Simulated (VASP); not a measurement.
A convergence study with VASP on Ti (hcp): one setting is varied, all else stays as given below, so the limit is that of these other settings. The cell's lengths are 1 % over those of the tabulated start and one atom is moved, so it is off equilibrium.

```
CELL_PARAMETERS angstrom
      1.48975    -2.58032     0.00000
      1.48975     2.58032     0.00000
      0.00000     0.00000     4.72680
ATOMIC_POSITIONS crystal
  Ti 0.33333 0.66667 0.25000
  Ti 0.68701 0.35367 0.75000
```

Calculation: PBE GGA, VASP's PBE PAW potentials (set 64) (plane waves; VASP 6.6.1). The tightest run used: 850 eV cut-off, 16×16×9 Γ-centred mesh, first-order Methfessel-Paxton smearing of 0.10 eV, potentials Ti_sv.

The settings run are ENCUT = 150; ENCUT = 200; ENCUT = 250; ENCUT = 300; ENCUT = 350; ENCUT = 400; ENCUT = 450; ENCUT = 500; ENCUT = 550; ENCUT = 600; ENCUT = 650; ENCUT = 700; ENCUT = 750; ENCUT = 800; ENCUT = 850. From which on does the energy per atom stay within 0.01 eV/atom of the tightest run?

From ENCUT = 400 on: it is off by 0.0084 there and by no more than 0.01 in any finer run, while ENCUT = 350 is off by 0.0151.
```json
[
 {"setting": "ENCUT = 150", "E (eV/atom)": "-6.2232", "pressure (GPa)": "-226.19", "largest force (eV/Å)": "0.149", "plane waves": "162", "difference judged (eV/atom)": "1.5998"},
 {"setting": "ENCUT = 200", "E (eV/atom)": "-7.7030", "pressure (GPa)": "-44.11", "largest force (eV/Å)": "0.126", "plane waves": "248", "difference judged (eV/atom)": "0.1200"},
 {"setting": "ENCUT = 250", "E (eV/atom)": "-7.7988", "pressure (GPa)": "-8.89", "largest force (eV/Å)": "0.100", "plane waves": "342", "difference judged (eV/atom)": "0.0242"},
 {"setting": "ENCUT = 300", "E (eV/atom)": "-7.8040", "pressure (GPa)": "-4.86", "largest force (eV/Å)": "0.099", "plane waves": "446", "difference judged (eV/atom)": "0.0190"},
 {"setting": "ENCUT = 350", "E (eV/atom)": "-7.8080", "pressure (GPa)": "-5.49", "largest force (eV/Å)": "0.100", "plane waves": "558", "difference judged (eV/atom)": "0.0151"},
 {"setting": "ENCUT = 400", "E (eV/atom)": "-7.8146", "pressure (GPa)": "-5.44", "largest force (eV/Å)": "0.097", "plane waves": "683", "difference judged (eV/atom)": "0.0084"},
 {"setting": "ENCUT = 450", "E (eV/atom)": "-7.8203", "pressure (GPa)": "-5.09", "largest force (eV/Å)": "0.097", "plane waves": "802", "difference judged (eV/atom)": "0.0028"},
 {"setting": "ENCUT = 500", "E (eV/atom)": "-7.8223", "pressure (GPa)": "-4.81", "largest force (eV/Å)": "0.097", "plane waves": "947", "difference judged (eV/atom)": "0.0007"},
 {"setting": "ENCUT = 550", "E (eV/atom)": "-7.8223", "pressure (GPa)": "-4.75", "largest force (eV/Å)": "0.097", "plane waves": "1087", "difference judged (eV/atom)": "0.0007"},
 {"setting": "ENCUT = 600", "E (eV/atom)": "-7.8222", "pressure (GPa)": "-4.77", "largest force (eV/Å)": "0.097", "plane waves": "1232", "difference judged (eV/atom)": "0.0008"},
 {"setting": "ENCUT = 650", "E (eV/atom)": "-7.8224", "pressure (GPa)": "-4.78", "largest force (eV/Å)": "0.097", "plane waves": "1387", "difference judged (eV/atom)": "0.0006"},
 {"setting": "ENCUT = 700", "E (eV/atom)": "-7.8227", "pressure (GPa)": "-4.76", "largest force (eV/Å)": "0.098", "plane waves": "1556", "difference judged (eV/atom)": "0.0003"},
 {"setting": "ENCUT = 750", "E (eV/atom)": "-7.8229", "pressure (GPa)": "-4.74", "largest force (eV/Å)": "0.098", "plane waves": "1731", "difference judged (eV/atom)": "0.0002"},
 {"setting": "ENCUT = 800", "E (eV/atom)": "-7.8230", "pressure (GPa)": "-4.73", "largest force (eV/Å)": "0.098", "plane waves": "1890", "difference judged (eV/atom)": "0.0001"},
 {"setting": "ENCUT = 850", "E (eV/atom)": "-7.8230", "pressure (GPa)": "-4.73", "largest force (eV/Å)": "0.098", "plane waves": "2065", "difference judged (eV/atom)": "0.0000"}
]
```

Left out are rungs that failed or repeat a setting and relaxations that didn't move; long series are thinned to 24 rows.

The compound is Ti in the hcp structure. The cell was not relaxed at this level, it is distorted from the ideal structure.
